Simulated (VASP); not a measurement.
These are HSE06 screened hybrid, VASP's PBE PAW potentials (set 64) (plane waves; VASP 6.6.1) values and carry that method's errors.

The input files of a VASP run:

KPOINTS:
```
Automatic mesh
0
Gamma
4 4 4
0 0 0
```

### KPOINTS_OPT
```
named points and PBE's band edges
8
Reciprocal
  0.000000   0.000000   0.000000 1 ! GAMMA
  0.500000   0.000000   0.500000 1 ! X
  0.500000   0.500000   0.500000 1 ! L
  0.500000   0.250000   0.750000 1 ! W
  0.375000   0.375000   0.750000 1 ! K
  0.625000   0.250000   0.625000 1 ! U
  0.035710   0.000000   0.035710 1 ! near an edge
  0.464290   0.000000   0.464290 1 ! near an edge
```

**INCAR**
```
AEXX=0.25
ALGO=Normal
EDIFF=1E-6
ENCUT=520
GGA=PE
HFSCREEN=0.2
ISIF=2
ISMEAR=0
ISYM=3
LASPH=.TRUE.
LCHARG=.FALSE.
LHFCALC=.TRUE.
LMAXMIX=4
LREAL=.FALSE.
LWAVE=.FALSE.
NELM=60
PREC=Accurate
PRECFOCK=Fast
SIGMA=0.05
SYSTEM=Mg2Ge
```

### POSCAR
```
Mg2Ge
1
    0.0000000000     3.2060677739     3.2060677739
    3.2060677739     0.0000000000     3.2060677739
    3.2060677739     3.2060677739     0.0000000000
Mg Ge
2 1
Direct
  0.2500000000   0.2500000000   0.2500000000
  0.7500000000   0.7500000000   0.7500000000
  1.0000000000   0.0000000000   0.0000000000
```

POTCAR, in this order: Mg Ge_d (PBE.64 set). Program: vasp_std. Read from the step before: WAVECAR.

Output

File OUTCAR:
```
 ion  position               nearest neighbor table
   1  0.250  0.250  0.250-   3 2.78   3 2.78   3 2.78   3 2.78   2 3.21   2 3.21   2 3.21   2 3.21
                             2 3.21   2 3.21
   2  0.750  0.750  0.750-   3 2.78   3 2.78   3 2.78   3 2.78   1 3.21   1 3.21   1 3.21   1 3.21
                             1 3.21   1 3.21
   3  0.000  0.000  0.000-   1 2.78   2 2.78   2 2.78   2 2.78   2 2.78   1 2.78   1 2.78   1 2.78
  LATTYP: Found a face centered cubic cell.
 ALAT       =     6.4121355478
 Subroutine PRICEL returns:
 Original cell was already a primitive cell.
 Subroutine GETGRP returns: Found 48 space group operations
The static configuration has the point symmetry O_h .
The dynamic configuration has the point symmetry O_h .
 Subroutine INISYM returns: Found 48 space group operations
 Subroutine IBZKPT returns following result:
 Found      8 irreducible k-points:

 Following reciprocal coordinates:
            Coordinates               Weight
  0.000000  0.000000  0.000000      1.000000
  0.250000  0.000000  0.000000      8.000000
  0.500000  0.000000  0.000000      4.000000
  0.250000  0.250000  0.000000      6.000000
  0.500000  0.250000  0.000000     24.000000
 -0.250000  0.250000  0.000000     12.000000
  0.500000  0.500000  0.000000      3.000000
 -0.250000  0.500000  0.250000      6.000000
 Subroutine IBZKPT_HF returns following result:
   k-points           NKPTS =      8   k-points in BZ     NKDIM =     64   number of bands    NBANDS=     13
   number of dos      NEDOS =    301   number of ions     NIONS =      3
   total plane-waves  NPLWV =  46656
   dimension x,y,z NGX =    36 NGY =   36 NGZ =   36
   dimension x,y,z NGXF=    72 NGYF=   72 NGZF=   72
   ions per type =               2   1
   PREC   = accura    normal or accurate (medium, high low for compatibility)
   ISTART =      1    job   : 0-new  1-cont  2-samecut
   ICHARG =      0    charge: 1-file 2-atom 10-const
   ISPIN  =      1    spin polarized calculation?
   LNONCOLLINEAR =      F non collinear calculations
   LSORBIT =      F    spin-orbit coupling
   INIWAV =      1    electr: 0-lowe 1-rand  2-diag
   ENCUT  =  520.0 eV  38.22 Ry    6.18 a.u.   8.43  8.43  8.43*2*pi/ulx,y,z
   NELM   =     60;   NELMIN=  2; NELMDL=  0     # of ELM steps
   EDIFF  = 0.1E-05   stopping-criterion for ELM
   LREAL  =      F    real-space projection
   NLSPLINE    = F    spline interpolate recip. space projectors
   LMAXMIX     =    4 max onsite mixed and CHGCAR
   VOSKOWN=      0    Vosko Wilk Nusair interpolation
   EDIFFG = 0.1E-04   stopping-criterion for IOM
   NSW    =      0    number of steps for IOM
   NBLOCK =      1;   KBLOCK =      1    inner block; outer block
   IBRION =     -1    ionic relax: 0-MD 1-quasi-New 2-CG
   NFREE  =      0    steps in history (QN), initial steepest desc. (CG)
   ISIF   =      2    stress and relaxation
   ISYM   =      3    0-nonsym 1-usesym 2-fastsym
   TEIN   =    0.0    initial temperature
   TEBEG  =    0.0;   TEEND  =   0.0 temperature during run
   SMASS  =  -3.00    Nose mass-parameter (am)
   PSTRESS=    0.0 pullay stress
   NELECT =      18.0000    total number of electrons
   EFERMI =   0.00;   METHOD = LEGACY
   ISMEAR =     0;   SIGMA  =   0.05  broadening in eV -4-tet -1-fermi 0-gaus
   IALGO  =     38    algorithm
   LDIAG  =      T    sub-space diagonalisation (order eigenvalues)
   IMIX   =      1    mixing-type and parameters
     AMIX     =   0.40;   BMIX     =  1.00
     AMIX_MAG =   1.60;   BMIX_MAG =  1.00
     AMIN     =   0.10
   GGA     = PE    functional components
   VOSKOWN =     0    Vosko Wilk Nusair interpolation
   LHFCALC =     T    Hartree Fock is set to
   NKREDX  =     1    reduce k-point grid by
   AEXX    =    0.2500 exact exchange contribution
   HFSCREEN=    0.2000 screening length (either q_TF or 0.3 A-1)
   HFRCUT  =    0.0000 spherical cutoff for potential kernel
...
```

File OSZICAR:
```
       N       E                     dE             d eps       ncg     rms          rms(c)
DAV:   1    -0.922210466828E+01   -0.92221E+01   -0.62218E-01   248   0.127E+01    0.695E-01
DAV:   2    -0.921898235774E+01    0.31223E-02   -0.22928E-02   251   0.257E+00    0.490E-01
DAV:   3    -0.921787281079E+01    0.11095E-02   -0.42409E-03   243   0.116E+00    0.331E-01
DAV:   4    -0.921779873470E+01    0.74076E-04   -0.35454E-04   263   0.317E-01    0.208E-01
DAV:   5    -0.921776479997E+01    0.33935E-04   -0.21566E-05   256   0.676E-02    0.127E-01
DAV:   6    -0.921774920236E+01    0.15598E-04   -0.52829E-06   233   0.239E-02    0.760E-02
DAV:   7    -0.921774230869E+01    0.68937E-05   -0.18809E-06   222   0.130E-02    0.450E-02
DAV:   8    -0.921774013401E+01    0.21747E-05   -0.44372E-07   149   0.737E-03    0.267E-02
DAV:   9    -0.921773816557E+01    0.19684E-05   -0.15605E-07   134   0.448E-03    0.158E-02
DAV:  10    -0.921773731218E+01    0.85339E-06   -0.56170E-08   134   0.243E-03
   1 F= -.92177373E+01 E0= -.92177373E+01  d E =-.248038E-13
```

**OUTCAR**
```
------------------------ aborting loop because EDIFF is reached ----------------------------------------
  FORCE on cell =-STRESS in cart. coord.  units (eV):
  Direction    XX          YY          ZZ          XY          YZ          ZX
  --------------------------------------------------------------------------------------
  Total       -0.4105821     -0.4105821     -0.4105821      0.0000000      0.0000000     -0.0000000
  in kB       -9.9807345     -9.9807345     -9.9807345      0.0000000      0.0000000     -0.0000000
  external PRESSURE =      -9.9807345 kB  Pullay stress =       0.0000000 kB
  volume of cell :       65.91
      direct lattice vectors                 reciprocal lattice vectors
     0.000000000  3.206067774  3.206067774    -0.155954283  0.155954283  0.155954283
     3.206067774  0.000000000  3.206067774     0.155954283 -0.155954283  0.155954283
     3.206067774  3.206067774  0.000000000     0.155954283  0.155954283 -0.155954283
  FREE ENERGIE OF THE ION-ELECTRON SYSTEM (eV)
  ---------------------------------------------------
  free  energy   TOTEN  =        -9.2177373122 eV

  energy  without entropy=       -9.2177373122  energy(sigma->0) =       -9.21773731

  exchange ACFDT corr.  =         0.00000000  see jH, gK, PRB 81, 115126
```
(Selected blocks of OUTCAR.)

File stdout:
```
...
 Reading from existing POTCAR
 Reading from existing POTCAR
 LDA part: xc-table for (Slater+PW92), standard interpolation
 found WAVECAR, reading the header
 POSCAR, INCAR and KPOINTS ok, starting setup
 reading WAVECAR
 the WAVECAR file was read successfully
 initial charge from wavefunction
 entering main loop
       N       E                     dE             d eps       ncg     rms          rms(c)
DAV:   1    -0.922210466828E+01   -0.92221E+01   -0.62218E-01   248   0.127E+01    0.695E-01
DAV:   2    -0.921898235774E+01    0.31223E-02   -0.22928E-02   251   0.257E+00    0.490E-01
DAV:   3    -0.921787281079E+01    0.11095E-02   -0.42409E-03   243   0.116E+00    0.331E-01
DAV:   4    -0.921779873470E+01    0.74076E-04   -0.35454E-04   263   0.317E-01    0.208E-01
DAV:   5    -0.921776479997E+01    0.33935E-04   -0.21566E-05   256   0.676E-02    0.127E-01
DAV:   6    -0.921774920236E+01    0.15598E-04   -0.52829E-06   233   0.239E-02    0.760E-02
DAV:   7    -0.921774230869E+01    0.68937E-05   -0.18809E-06   222   0.130E-02    0.450E-02
DAV:   8    -0.921774013401E+01    0.21747E-05   -0.44372E-07   149   0.737E-03    0.267E-02
DAV:   9    -0.921773816557E+01    0.19684E-05   -0.15605E-07   134   0.448E-03    0.158E-02
DAV:  10    -0.921773731218E+01    0.85339E-06   -0.56170E-08   134   0.243E-03
   1 F= -.92177373E+01 E0= -.92177373E+01  d E =-.248038E-13
 Start KPOINTS_OPT (optional k-point list driver)
k-point batch [1-8\8]

 -----------------------------------------------------------------------------
|                     _     ____    _    _    _____     _                     |
|                    | |   |  _ \  | |  | |  / ____|   | |                    |
|                    | |   | |_) | | |  | | | |  __    | |                    |
|                    |_|   |  _ <  | |  | | | | |_ |   |_|                    |
|                     _    | |_) | | |__| | | |__| |    _                     |
|                    (_)   |____/   \____/   \_____|   (_)                    |
|                                                                             |
|                                                                             |
|     internal error in CHECK_GEN_LAYOUT: G-vectors changed at ik:12 old:     |
|     1768 new: 1762                                                          |
|                                                                             |
|     If you are not a developer, you should not encounter this problem.      |
|     Please submit a bug report.                                             |
|                                                                             |
 -----------------------------------------------------------------------------
```

VASP stops with an error: internal error in CHECK_GEN_LAYOUT: G-vectors changed at ik:12 old: 1768 new: 1762 If you are not a developer, you should not encounter this problem. Please submit a bug report.

The compound is Mg2Ge in the antifluorite structure. The cell was relaxed first with PBE, not with HSE06, so a pressure of about -10 kB remains here. The k-mesh is coarse (spacing up to 0.42 per Å, 2π included), so the numbers may not be converged in it.
